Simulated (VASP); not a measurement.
An input for Quantum ESPRESSO's pw.x (written as the equivalent of a VASP run, and not itself run):

```
&CONTROL
  calculation = 'scf'
  pseudo_dir = './pseudo'
  outdir = './out'
  tprnfor = .true.
  tstress = .true.
/
&SYSTEM
  ibrav = 0
  nat = 2
  ntyp = 1
  ecutwfc = 78
  occupations = 'smearing'
  smearing = 'methfessel-paxton'
  degauss = 0.00735
  input_dft = 'pbe'
/
&ELECTRONS
  conv_thr = 7.3e-09
  electron_maxstep = 100
/
ATOMIC_SPECIES
  Sc 44.956 Sc.upf
CELL_PARAMETERS angstrom
     1.6585090   -2.8151694    0.0000000
     1.6585090    2.8151694    0.0000000
     0.0000000    0.0000000    5.1621779
ATOMIC_POSITIONS crystal
  Sc   0.3333330  0.6666670  0.2500000
  Sc   0.6666670  0.3333330  0.7500000
K_POINTS automatic
  12 12 8 0 0 0
```

Problem. Translate this input to VASP (INCAR, KPOINTS, POSCAR, choice of POTCAR).

Solution. Several could match; the one computed here: 
INCAR:
```
! general
SYSTEM =Sc
PREC   =Accurate
ENCUT  =480
LREAL  =.FALSE.
LASPH  =.TRUE.

! electronic loop
EDIFF  =1E-7
NELM   =100
ALGO   =Normal
LMAXMIX=4

! smearing
ISMEAR =1
SIGMA  =0.1

! functional
GGA    =PE

! ions
ISIF   =2

! output
LWAVE  =.FALSE.
LCHARG =.FALSE.
```

### POSCAR
```
Sc
1
    1.6585090230    -2.8151693694     0.0000000000
    1.6585090230     2.8151693694     0.0000000000
    0.0000000000     0.0000000000     5.1621778764
Sc
2
Direct
  0.3333330000   0.6666670000   0.2500000000
  0.6666670000   0.3333330000   0.7500000000
```

KPOINTS:
```
kpoints
0
Gamma
12 12 8
0 0 0
```

POTCAR, in this order: Sc_sv (PBE.64 set). Program: vasp_std.

Limits of the translation: the potentials are each code's own (VASP's PAW set, PseudoDojo norm-conserving files in pw.x), so ENCUT and ecutwfc are chosen apart and not converted; conv_thr bounds pw.x's estimated SCF error, while EDIFF bounds the energy change between steps.

The compound is Sc in the hcp structure. This cell was strained or had an atom moved on purpose.
